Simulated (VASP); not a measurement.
# BeCu3TeBr3 (Pm) in VASP: single point with PBE

Aim: the single point of BeCu3TeBr3 with PBE.

Program: VASP 6.6.1. These are calculated values, not measurements. Logs are shortened: lines on timing, memory, paths and dates and some standing lists are left out, and cuts for length are marked.

## (1) The cell of the first run

Symmetry: Pm, No. 6, monoclinic system. The conventional cell has a = 4.129 Å, b = 4.012 Å, c = 11.356 Å, α = 90.00°, β = 90.00°, γ = 90.00°. Within 3.1 Å of Be (site symmetry m) lie 2 Te at 2.36 Å and 2 Br at 2.45 to 2.52 Å. Br (site symmetry m) has 4 Cu at 2.44 to 2.56 Å within 3.2 Å. Within 3.2 Å of Br (site symmetry m) lie 4 Cu at 2.45 to 2.53 Å. Br (site symmetry m) has 2 Be at 2.45 to 2.52 Å and 2 Cu at 2.51 Å within 3.2 Å. Cu (site symmetry m) has 2 Te at 2.52 Å and 2 Br at 2.56 Å within 3.3 Å. Cu (site symmetry m) has 4 Br at 2.44 to 2.53 Å within 3.2 Å. Within 3.2 Å of Cu (site symmetry m) lie 4 Br at 2.45 to 2.51 Å. Te (site symmetry m) has 2 Be at 2.36 Å and 2 Cu at 2.52 Å within 3.1 Å.

## (2) Single point, PBE (atoms displaced along a vibrational mode)

INCAR reads:

```
PREC = Accurate
ENCUT = 520
EDIFF = 1E-6
ISMEAR = 0
SIGMA = 0.01
LREAL = F
LASPH = T
NELM = 80
ALGO = Normal
ISIF = 2
LWAVE = F
LCHARG = F
GGA = PE
NBANDS = 41
```

KPOINTS reads:

```
Automatic mesh
0
Gamma
  8 8 4
```

POSCAR reads:

```
BeCu3TeBr3
1.0
    2.8365710433      2.8365710433      0.0000000000
   -2.9198783072      2.9198783072      0.0000000000
    0.0000000000      0.0000000000     11.3558718091
Be Br Cu Te
1 3 3 1
Direct
    0.0000000000      0.0096867980      0.0041053265
    0.0000000000      0.4999939929      0.3818660114
    0.5000000000     -0.0002110541      0.6320044287
    0.0000000000      0.4990036184      0.8820627585
    0.5000000000      0.5000664242      0.2411571007
    0.0000000000      0.0000154161      0.4962096554
    0.5000000000      0.4999245808      0.7485152852
    0.5000000000      0.0000725056      0.1140794336
```

Potentials or basis: VASP PAW PBE potentials, release 64 (Be, Br, Cu, Te).

Launch:

```sh
$ cat potpaw_PBE.64/Be/POTCAR potpaw_PBE.64/Br/POTCAR potpaw_PBE.64/Cu/POTCAR potpaw_PBE.64/Te/POTCAR > POTCAR
$ mpirun -np 1 vasp_std > vasp.out
```

OUTCAR:

```text
PREC = Accurate
   ENCUT = 520
   EDIFF = 1E-6
   ISMEAR = 0
   LREAL = F
   LASPH = T
   NELM = 80
   ISIF = 2
   GGA = PE

 ion  position               nearest neighbor table
   1  0.000  0.010  0.004-   8 2.36   8 2.36   4 2.45   4 2.52
   2  0.000  0.500  0.382-   6 2.44   6 2.44   5 2.56   5 2.56
   3  0.500  1.000  0.632-   7 2.45   7 2.45   6 2.53   6 2.53
   4  0.000  0.499  0.882-   1 2.45   7 2.51   7 2.51   1 2.52
   5  0.500  0.500  0.241-   8 2.52   8 2.52   2 2.56   2 2.56
   6  0.000  0.000  0.496-   2 2.44   2 2.44   3 2.53   3 2.53
   7  0.500  0.500  0.749-   3 2.45   3 2.45   4 2.51   4 2.51
   8  0.500  0.000  0.114-   1 2.36   1 2.36   5 2.52   5 2.52

  LATTYP: Found a simple orthorhombic cell.
 ALAT       =     4.0115172401
 B/A-ratio  =     1.0293690031
 C/A-ratio  =     2.8308171521

  Lattice vectors:

 A1 = (   2.8365710433,   2.8365710433,   0.0000000000)
 A2 = (  -2.9198783072,   2.9198783072,   0.0000000000)
 A3 = (   0.0000000000,   0.0000000000,  11.3558718091)

Analysis of symmetry for initial positions (statically):
=====================================================================
 Subroutine PRICEL returns:
 Original cell was already a primitive cell.

 Routine SETGRP: Setting up the symmetry group for a
 simple orthorhombic supercell.

 Subroutine GETGRP returns: Found  2 space group operations
 (whereof  2 operations were pure point group operations)
 out of a pool of  8 trial point group operations.

The static configuration has the point symmetry C_1h.

Analysis of symmetry for dynamics (positions and initial velocities):
=====================================================================
 Subroutine PRICEL returns:
 Original cell was already a primitive cell.

 Routine SETGRP: Setting up the symmetry group for a
 simple orthorhombic supercell.

 Subroutine GETGRP returns: Found  2 space group operations
 (whereof  2 operations were pure point group operations)
 out of a pool of  8 trial point group operations.

The dynamic configuration has the point symmetry C_1h.

 Subroutine INISYM returns: Found  2 space group operations
 (whereof  2 operations are pure point group operations),
 and found     1 'primitive' translations

----------------------------------------------------------------------------------------

                                     Primitive cell

  volume of cell :     188.1087

  direct lattice vectors                    reciprocal lattice vectors
     2.836571043  2.836571043  0.000000000     0.176269162  0.176269162  0.000000000
    -2.919878307  2.919878307  0.000000000    -0.171240013  0.171240013  0.000000000
     0.000000000  0.000000000 11.355871809     0.000000000  0.000000000  0.088060170

  length of vectors
     4.011517240  4.129331503 11.355871809     0.249282239  0.242169949  0.088060170

  position of ions in fractional coordinates (direct lattice)
     0.000000000  0.009686798  0.004105327
     0.000000000  0.499993993  0.381866011
     0.500000000  0.999788946  0.632004429
     0.000000000  0.499003618  0.882062758
     0.500000000  0.500066424  0.241157101
     0.000000000  0.000015416  0.496209655
     0.500000000  0.499924581  0.748515285
     0.500000000  0.000072506  0.114079434

  ion indices of the primitive-cell ions
   primitive index   ion index
                 1           1
                 2           2
                 3           3
                 4           4
                 5           5
                 6           6
                 7           7
                 8           8

----------------------------------------------------------------------------------------

 KPOINTS: Automatic mesh

Automatic generation of k-mesh.
 Grid dimensions read from file:
 generate k-points for:    8    8    4

 Generating k-lattice:

  Cartesian coordinates                     Fractional coordinates (reciprocal lattice)
     0.022033645  0.022033645  0.000000000     0.125000000  0.000000000  0.000000000
    -0.021405002  0.021405002  0.000000000     0.000000000  0.125000000  0.000000000
     0.000000000  0.000000000  0.022015042     0.000000000  0.000000000  0.250000000

  Length of vectors
     0.031160280  0.030271244  0.022015042

  Shift w.r.t. Gamma in fractional coordinates (k-lattice)
     0.000000000  0.000000000  0.000000000

 Subroutine IBZKPT returns following result:
 ===========================================

 Found     90 irreducible k-points:

 Following reciprocal coordinates:
            Coordinates               Weight
  0.000000  0.000000  0.000000      1.000000
  0.125000  0.000000  0.000000      2.000000
  0.250000  0.000000  0.000000      2.000000
  0.375000  0.000000  0.000000      2.000000
  0.500000  0.000000  0.000000      1.000000
  0.000000  0.125000  0.000000      2.000000
[... 16 lines left out ...]
  0.250000  0.500000  0.000000      2.000000
  0.375000  0.500000  0.000000      2.000000
 [... further k-points ...]
   k-points           NKPTS =     90   k-points in BZ     NKDIM =     90   number of bands    NBANDS=     41
   number of dos      NEDOS =    301   number of ions     NIONS =      8
   total plane-waves  NPLWV =  80640
   dimension x,y,z NGX =    30 NGY =   32 NGZ =   84
   dimension x,y,z NGXF=    60 NGYF=   64 NGZF=  168
   ions per type =               1   3   3   1
   NGX,Y,Z   is equivalent  to a cutoff of  12.43, 12.88, 12.30 a.u.
   NGXF,Y,Z  is equivalent  to a cutoff of  24.87, 25.77, 24.59 a.u.
 SYSTEM =  unknown system
   PREC   = accura    normal or accurate (medium, high low for compatibility)
   ISTART =      0    job   : 0-new  1-cont  2-samecut
   ICHARG =      2    charge: 1-file 2-atom 10-const
   ISPIN  =      1    spin polarized calculation?
   LNONCOLLINEAR =      F non collinear calculations
   LSORBIT =      F    spin-orbit coupling
   LASPH  =      T    aspherical Exc in radial PAW
   ENCUT  =  520.0 eV  38.22 Ry    6.18 a.u.   7.46  7.68 21.11*2*pi/ulx,y,z
   NELM   =     80;   NELMIN=  2; NELMDL= -5     # of ELM steps
   EDIFF  = 0.1E-05   stopping-criterion for ELM
   LREAL  =      F    real-space projection
   EDIFFG = 0.1E-04   stopping-criterion for IOM
   NSW    =      0    number of steps for IOM
   IBRION =     -1    ionic relax: 0-MD 1-quasi-New 2-CG
   NFREE  =      0    steps in history (QN), initial steepest desc. (CG)
   ISIF   =      2    stress and relaxation
   ISYM   =      2    0-nonsym 1-usesym 2-fastsym
   POTIM  = 0.5000    time-step for ionic-motion
   TEBEG  =    0.0;   TEEND  =   0.0 temperature during run
   PSTRESS=    0.0 pullay stress
   NELECT =      62.0000    total number of electrons
   NUPDOWN=      -1.0000    fix difference up-down
   EMIN   =  10.00;   EMAX   =-10.00  energy-range for DOS
   EFERMI =   0.00;   METHOD = LEGACY
   ISMEAR =     0;   SIGMA  =   0.01  broadening in eV -4-tet -1-fermi 0-gaus
   EFERMI_NEDOS =   21; number of points for ismear=-14 and -15
   IALGO  =     38    algorithm
   IMIX   =      4    mixing-type and parameters
     AMIX     =   0.40;   BMIX     =  1.00
     AMIX_MAG =   1.60;   BMIX_MAG =  1.00
  volume/ion in A,a.u.               =      23.51       158.68
  Fermi-wavevector in a.u.,A,eV,Ry     =   1.130843  2.136984 17.399220  1.278807
  Thomas-Fermi vector in A             =   2.267541
   LORBIT       =      0    0 simple, 1 ext, 2 COOP (PROOUT), +10 PAW based schemes
   GGA     = PE    functional components
   LHFCALC =     F    Hartree Fock is set to
   AEXX    =    0.0000 exact exchange contribution
   IVDW    =     0    specifies the selected vdW correction
   LEPSILON=     F    determine dielectric tensor
   LRPA    =     F    only Hartree local field effects (RPA)
 non-spin polarized calculation
 Gauss-broadening in eV      SIGMA  =   0.01
  energy-cutoff  :      520.00
  volume of cell :      188.11
 maximum number of plane-waves:      5098
 NGX is ok and might be reduce to    30
   NGX = 15   NGY = 15   NGZ = 43

 number of electron      62.0000021 magnetization

 Free energy of the ion-electron system (eV)
  ---------------------------------------------------
  ext. energy  EPLUGINS =         0.00000000
  ---------------------------------------------------
  free energy    TOTEN  =       -25.02403545 eV

  energy without entropy =      -25.02403545  energy(sigma->0) =      -25.02403545

 E-fermi :   4.0833     XC(G=0):  -8.9976

 val. band max:        3.9796477513   @ k =   0.5000   0.0000   0.5000
 cond. band min:       4.2132257068   @ k =   0.0000   0.0000   0.0000
 fundamental gap:      0.2335779555
 Fermi energy:         4.0833479027

 k-point     1 :       0.0000    0.0000    0.0000
  band No.  band energies     occupation
      1     -13.1390      2.00000
      2     -12.7213      2.00000
      3     -12.3474      2.00000
      4      -7.9464      2.00000
      5      -2.4242      2.00000
      6      -1.6340      2.00000
[... 33 lines left out ...]
     40       8.6013      0.00000
     41       9.0228      0.00000

 k-point     2 :       0.1250    0.0000    0.0000
  band No.  band energies     occupation
      1     -13.1122      2.00000
      2     -12.7009      2.00000
      3     -12.3335      2.00000
      4      -7.8853      2.00000
      5      -2.3611      2.00000
      6      -1.7010      2.00000
[... 33 lines left out ...]
     40       8.5108      0.00000
     41       9.2051      0.00000

 k-point     3 :       0.2500    0.0000    0.0000
  band No.  band energies     occupation
      1     -13.0453      2.00000
      2     -12.6511      2.00000
      3     -12.3002      2.00000
      4      -7.7271      2.00000
      5      -2.3064      2.00000
      6      -1.9696      2.00000
[... 875 lines left out ...]
      2     -12.5281      2.00000
      3     -12.2003      2.00000
      4      -7.3614      2.00000
      5      -2.6717      2.00000
      6      -2.4582      2.00000
[... 33 lines left out ...]
     40       9.3399      0.00000
     41       9.7688      0.00000

 k-point    24 :       0.3750    0.5000    0.0000
  band No.  band energies     occupation
      1     -12.8516      2.00000
      2     -12.4797      2.00000
      3     -12.1527      2.00000
      4      -7.1610      2.00000
      5      -2.6918      2.00000
      6      -2.4858      2.00000
[... 33 lines left out ...]
     40       9.4536      0.00000
     41       9.8169      0.00000

 [... further k-points ...]

------------------------ aborting loop because EDIFF is reached ----------------------------------------

  FORCE on cell =-STRESS in cart. coord.  units (eV):
  Direction    XX          YY          ZZ          XY          YZ          ZX
  --------------------------------------------------------------------------------------
  -------------------------------------------------------------------------------------
  Total        0.0745255      0.0745255      0.0669022     -0.0002327      0.0770048     -0.0770048
  in kB        0.6347560      0.6347560      0.5698255     -0.0019821      0.6558726     -0.6558723
  external PRESSURE =       0.6131125 kB  Pullay stress =       0.0000000 kB

 VOLUME and BASIS-vectors are now :
 -----------------------------------------------------------------------------
  energy-cutoff  :      520.00
  volume of cell :      188.11
      direct lattice vectors                 reciprocal lattice vectors
     2.836571043  2.836571043  0.000000000     0.176269162  0.176269162  0.000000000
    -2.919878307  2.919878307  0.000000000    -0.171240013  0.171240013  0.000000000
     0.000000000  0.000000000 11.355871809     0.000000000  0.000000000  0.088060170

 POSITION                                       TOTAL-FORCE (eV/Angst)
 -----------------------------------------------------------------------------------
     -0.02828      0.02828      0.04662        -0.027665      0.027665     -0.014514
     -1.45992      1.45992      4.33642         0.000158     -0.000158     -0.001867
     -1.50098      4.33755      7.17696         0.005326     -0.005326     -0.002522
     -1.45703      1.45703     10.01659         0.024784     -0.024784      0.004728
     -0.04185      2.87842      2.73855        -0.001417      0.001417      0.002669
     -0.00005      0.00005      5.63489        -0.000286      0.000286      0.003814
     -0.04143      2.87800      8.50004         0.001570     -0.001570      0.001318
      1.41807      1.41850      1.29547        -0.002470      0.002470      0.006375
 -----------------------------------------------------------------------------------
    total drift:                               -0.000097      0.000097     -0.000154

  FREE ENERGIE OF THE ION-ELECTRON SYSTEM (eV)
  ---------------------------------------------------
  free  energy   TOTEN  =       -25.0240354471 eV

  energy  without entropy=      -25.0240354471  energy(sigma->0) =      -25.02403545
```

Run time: 24 min. Hardware: 1 thread of Intel Xeon 8259CL, shared host; peak memory 0.73 GiB.

What came out:

```yaml
Free_energy: -25.0240 eV
Pressure: 0.1 GPa
Largest_force: 0.042 eV/Å
Band_gap_on_the_k_mesh: 0.23 eV (least direct gap 0.40 eV)
```

Forces on the atoms (eV/Å):
```
Be  -0.028  0.028 -0.015
Br   0.000  0.000 -0.002
Br   0.005 -0.005 -0.003
Br   0.025 -0.025  0.005
Cu  -0.001  0.001  0.003
Cu   0.000  0.000  0.004
Cu   0.002 -0.002  0.001
Te  -0.002  0.002  0.006
```

Caveat: the cell differs from its parent crystal (atoms displaced along a vibrational mode); semilocal functionals underestimate gaps, and a narrow one can read as zero; spin-orbit coupling is left out, which moves the levels of the heavy elements. A k mesh can miss the band edges.
